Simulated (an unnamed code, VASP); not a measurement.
# BiMoO3 in two plane-wave programs, part 2 of 2

One calculation is typed for both programs; each brings its own data sets. How far apart do they land? The cell is generated by rule, not measured, and may not be a known phase. The cell is taken from a series of runs on this material, whose earlier steps may have relaxed, scaled, displaced or heated it; both programs get it as it stands.

VASP 6.6.1 and the unnamed code.

So far: The structure; VASP: relaxation of cell and atoms, LDA.

The structure was built from a prototype and need not be the compound's stable phase.

**3. The unnamed code: relaxation of cell and atoms, LDA**

Level of this step: the unnamed code beside VASP: Kohn-Sham DFT, plane waves, LDA (unnamed code).

The unnamed code runs on its default PAW (the set named soft_2) files.

The same cell, functional (in two slightly different forms), mesh and smearing now go to the unnamed code, which takes its cutoff from its data sets.

File input.yaml:

```yaml
crystal:
  lattice:
    - [4.4055, 0.0, 0.0]
    - [0.0, 4.4055, 0.0]
    - [0.0, 0.0, 4.4055]
  atoms:
    - { symbol: Bi, position: [0.0, 0.0, 0.0] }
    - { symbol: Mo, position: [0.5, 0.5, 0.5] }
    - { symbol: O, position: [0.5, 0.5, 0.0] }
    - { symbol: O, position: [0.5, 0.0, 0.5] }
    - { symbol: O, position: [0.0, 0.5, 0.5] }
kpoints:
  mp_grid: { grid: [6, 6, 6] }
hamiltonian:
  xc: lda
scf:
  occupations: { method: fermi_dirac, width: 0.02 }
relax:
  f_tol: 0.01
  max_steps: 80
  cell: {}
```

Command:

```sh
$ dft run input.yaml --threads 4 --pin off --max-ram 9216MiB --backend cpu --events-out ev --progress --plain --runs-dir out
```

Numbers of over 12 decimals in the logs are rounded to 6 here.

The log of the run:

```text
Engine: dft, aarch64-unknown-linux-gnu
Pseudopotentials: kind: paw
Pseudopotential: Bi, paw, valence charge 15, recommended cutoff 420 eV (normal), Bi.paw
Pseudopotential: Mo, paw, valence charge 14, recommended cutoff 420 eV (normal), Mo.paw
Pseudopotential: O, paw, valence charge 6, recommended cutoff 420 eV (normal), O.paw
Functional definition: SPW92
  exchange = slater_x
  correlation = pw_c
Crystal: 5 atoms, lattice volume = 85.504 Å³
Basis set: ecut = 420 eV, 1743 PW (Γ)
Bands: 29, of which v1, the nominal top of the filled ones, is band 24 counted from 1 (23 counted from 0)
Symmetry: 48 space group operations
Space group: Pm-3m (ITA 221), of the structure as read, at distance tolerance 4.4e-5 Å
k-points: 20 of 216
Non-local potential: Bi, projectors of the file, l = 0: 2, l = 1: 2, l = 2: 2, l = 3: 2
Non-local potential: Mo, projectors of the file, l = 0: 3, l = 1: 2, l = 2: 2, l = 3: 1
Non-local potential: O, projectors of the file, l = 0: 2, l = 1: 2, l = 2: 1
PAW form: soft (Blöchl's): semilocal exchange-correlation on the pseudo side does not see the compensation charge
PAW frozen core: Bi, regenerated for the run's functional, and the local potential with it (the file was generated under x = pbe(κ = 0.804, μ = 0.219515), c = pbe(β = 0.066725))
PAW frozen core: Mo, regenerated for the run's functional, and the local potential with it (the file was generated under x = pbe(κ = 0.804, μ = 0.219515), c = pbe(β = 0.066725))
PAW frozen core: O, regenerated for the run's functional, and the local potential with it (the file was generated under x = pbe(κ = 0.804, μ = 0.219515), c = pbe(β = 0.066725))
PAW one-centre angular grid: Bi, 590 points (default); XC on 64 Gauss nodes
PAW one-centre angular grid: Mo, 590 points (default); XC on 64 Gauss nodes
PAW one-centre angular grid: O, 110 points (default); XC on 64 Gauss nodes
Initial density: superposition of atomic densities (neutral atoms: chi_scale 0, normalization atom), corrected by the library's trained network
Initial wavefunctions: pseudopotential atomic-orbital guess
Functional: x = slater, c = lda
SCF iter   1: F=—  HF=-18590.040696 eV  |F-HF|=—  |Δ(HF+E_count)|=         —  Δρ=2.04e-2  dr2=5.22e-1  ethr=1.77e-3  ⟨swp⟩=6.4  Hψ=2396  notcnv=0
preconditioner: auto → Kerker (q_TF=auto, 2.469 Å⁻¹)  [metal: Δε(μ)=0.061 eV  Ē_g=12.383 eV  σ=0.020 eV  W_gap=0.46  n_scr=18 (ndim 8)  ℏωp=25.1 eV  f_vac=0.000  D(μ)=4.42/eV (n_scr^D=32)]
SCF iter   2: F=—  HF=-18589.970303 eV  |F-HF|=—  |Δ(HF+E_count)|=   7.04e-2  Δρ=8.56e-3  dr2=1.26e-1  ethr=1.11e-3  ⟨swp⟩=2.0  Hψ=807  notcnv=0
preconditioner: auto → Resta (q_TF=auto, 2.469 Å⁻¹)  ε∞=5.1  [insulator: Δε(μ)=0.064 eV  Ē_g=12.375 eV  σ=0.020 eV  W_gap=0.54  n_scr=18 (ndim 8)  ℏωp=25.1 eV  f_vac=0.000  D(μ)=5.33/eV (n_scr^D=56)  ε∞_Penn≈5.1]
SCF iter   3: F=—  HF=-18589.952305 eV  |F-HF|=—  |Δ(HF+E_count)|=   1.80e-2  Δρ=2.47e-3  dr2=6.61e-3  ethr=2.68e-4  ⟨swp⟩=2.0  Hψ=693  notcnv=0
SCF iter   4: F=—  HF=-18589.951703 eV  |F-HF|=—  |Δ(HF+E_count)|=   6.01e-4  Δρ=5.71e-4  dr2=5.87e-4  ethr=1.41e-5  ⟨swp⟩=2.0  Hψ=691  notcnv=0
SCF iter   5: F=—  HF=-18589.951633 eV  |F-HF|=—  |Δ(HF+E_count)|=   7.00e-5  Δρ=1.98e-4  dr2=9.46e-5  ethr=1.25e-6  ⟨swp⟩=1.0  Hψ=580  notcnv=0
SCF iter   6: F=—  HF=-18589.951615 eV  |F-HF|=—  |Δ(HF+E_count)|=   1.80e-5  Δρ=3.30e-5  dr2=2.52e-6  ethr=2.01e-7  ⟨swp⟩=1.3  Hψ=586  notcnv=0
SCF iter   7: F=-18589.951615 eV  HF=-18589.951615 eV  |F-HF|=6.48e-9  |Δ(HF+E_count)|=   9.80e-8  Δρ=3.03e-6  dr2=9.47e-9  ethr=2.13e-10  ⟨swp⟩=4.0  Hψ=2418  notcnv=0
SCF 1 converged in 7 iterations: F = -18589.951615 eV  dr2 = 9.47e-9
  greatest PAW one-centre occupation: 0.999 electrons in one spin orbital (limit 2), on the Mo atom at site 1 (counted from 0), in its partial waves of l = 0
relax step   1: F+E_penalty+E_count = -18589.95161524 eV  Δ(F+E_penalty+E_count) = +0.000e0 eV  max|allowed force component| = 8.499e-29 eV/Å  Δτ_max = 0.0000 Å  P = -34.851 GPa  Ω = 85.504 Å³  (7 SCF iters, dr2 threshold 1.00e-7 eV, accepted)
[...]
relax step   6: F+E_penalty+E_count = -18593.47331396 eV  Δ(F+E_penalty+E_count) = +2.588e-2 eV  max|allowed force component| = 5.364e-30 eV/Å  Δτ_max = 0.0000 Å  P = -0.800 GPa  Ω = 61.907 Å³  stress off target by 8.00e-1 GPa  SCF on the basis re-selected at this cell (its energy is not comparable with the rows above)  (6 SCF iters)
[...]
relax step   7: F+E_penalty+E_count = -18593.47492505 eV  Δ(F+E_penalty+E_count) = -1.611e-3 eV  max|allowed force component| = 5.969e-30 eV/Å  Δτ_max = 0.0000 Å  P = +0.018 GPa  Ω = 61.687 Å³  energy of the carried Pulay correction = +1.073e-3 eV  (6 SCF iters, dr2 threshold 5.00e-7 eV, accepted)
[...]
relax step   8: F+E_penalty+E_count = -18593.47376509 eV  Δ(F+E_penalty+E_count) = +1.160e-3 eV  max|allowed force component| = 8.004e-30 eV/Å  Δτ_max = 0.0000 Å  P = -0.002 GPa  Ω = 61.687 Å³  stress off target by 1.51e-3 GPa  SCF on the basis re-selected at this cell (its energy is not comparable with the rows above)  (8 SCF iters)
basis re-selected at this cell: Δ(F+E_penalty+E_count) = +1.160e-3 eV, ΔP = -0.020 GPa vs the last step (what re-selecting the basis moved, of the pressure what is left beyond the Pulay correction that the steps carried, after the strain that the cell walked since its last selection, with what the two solves' SCF thresholds leave and, on support functions, any second-order correction that the steps lacked; it is no m [...]
SCF converged after 8 iterations
Free energy (F): -18593.473765 eV
Harris-Foulkes:  -18593.473765 eV  (|F-HF|=0.00e0)
Internal energy: -18593.463451 eV  (E = F + TS)
E sigma→0 (E₀):  -18593.468608 eV
Entropy (-TS):   -0.010314 eV (-2.063 meV/atom)
Fermi energy:    15.201251 eV
--- Per-component energies (eV) ---
  E_band       = -131.490127
  E_kinetic    = 1267.030808
  E_local      = -3040.208395  (includes V_loc(G=0)·N_el)
  E_nonlocal   = 862.039308
  E_hartree    = 989.234635
  E_xc         = -551.576144
  E_vxc        = -654.318841  (∫ρ·V_xc dr)
  E_paw        = -13881.485245  (= ΣΔE_a)
  E_vpaw       = -544.509066  (= ΣTr[D̂ρ^β])
  E_aug_tail   = 0.006791  (compensation charges beyond the density's cutoff)
  E_ewald      = -4239.263904
  E_core_change = 0.758696  (= ΣΔE_core)
  E_smearing   = -0.010314  (= −TS)
  E_closure    = -0.000000  (closes the sum)
  Σ components = -18593.473765   (vs F -18593.473765, Δ=0.00e0)
--- Forces (eV/Å), atoms counted from 1 ---
  atom   1  Bi     0.00000000    -0.00000000    -0.00000000
  atom   2  Mo     0.00000000     0.00000000    -0.00000000
  atom   3  O      0.00000000    -0.00000000     0.00000000
  atom   4  O     -0.00000000     0.00000000     0.00000000
  atom   5  O      0.00000000    -0.00000000     0.00000000
  max |Σ_I F_I| component: 8.46e-30 eV/Å
--- Stress (GPa, compression-positive) ---
       -0.001508      -0.000000       0.000000
       -0.000000      -0.001508       0.000000
        0.000000       0.000000      -0.001508
  P = ⅓ Tr σ = -0.0015 GPa (-0.015 kbar)
--- Relaxed structure (6 steps of the walk, 6 accepted, 2 SCFs on fresh bases) ---
  F+E_penalty+E_count = -18593.47376509 eV   max|allowed force component| = 8.004e-30 eV/Å   (the final SCF, on the basis selected at the relaxed cell)
  cell:  # Å, volume = 61.6867 Å³
    - [3.951214, 0, 0]
    - [0, 3.951214, 0]
    - [0, 0, 3.951214]
  atoms:
    - { symbol: Bi, position: [0, 0, 0] }
    - { symbol: Mo, position: [0.5, 0.5, 0.5] }
    - { symbol: O, position: [0.5, 0.5, 0] }
    - { symbol: O, position: [0.5, 0, 0.5] }
    - { symbol: O, position: [0, 0.5, 0.5] }
```

The job ended after 5.6 s (4 threads of Arm Neoverse V2, shared host; peak memory 0.41 GiB).

**4. Side by side**

Known differences besides the potentials themselves: the two LDA forms differ slightly; the cutoff is 420 eV in the unnamed code and 600 eV in VASP; VASP's log shows a relativistic correction to its local exchange, the unnamed code's none; the unnamed code adds a Pulay correction to the stress that steers its cell, VASP none. Total energies have different zeros and are not compared.

The two programs side by side:

```csv
quantity,unnamed code,VASP,difference
volume (Å³),61.69,61.88,-0.31 %
"edge a after relaxation, in the typed setting (Å)",3.951,3.955,-0.10 %
```

**5. Results**

```yaml
difference_in_volume_relaxation_of_cell_and_atoms_lda: -0.31 %
```

In words: The difference in volume is -0.31 % (relaxation of cell and atoms, LDA), within the 1.2 % picked in this series as the mark of a large difference, as far as the stopping tolerances let one tell. How closely two codes agree says nothing of how well the functional describes the real material.

[Lines on the potential files, build, host, timing and source positions are cut from VASP's logs without a mark.]

[Logs are printed without paths, hosts, clocks, repeated set-up lines and the standing remarks that a program may print on its own settings, such as how far it seeks lower states.]

[Hosts, paths, dates, database ids (printed as entryN), source tags and the programs' standing remarks are cut or masked in the printed files.]

[VASP runs that did not converge can be left out without a line of their own.]
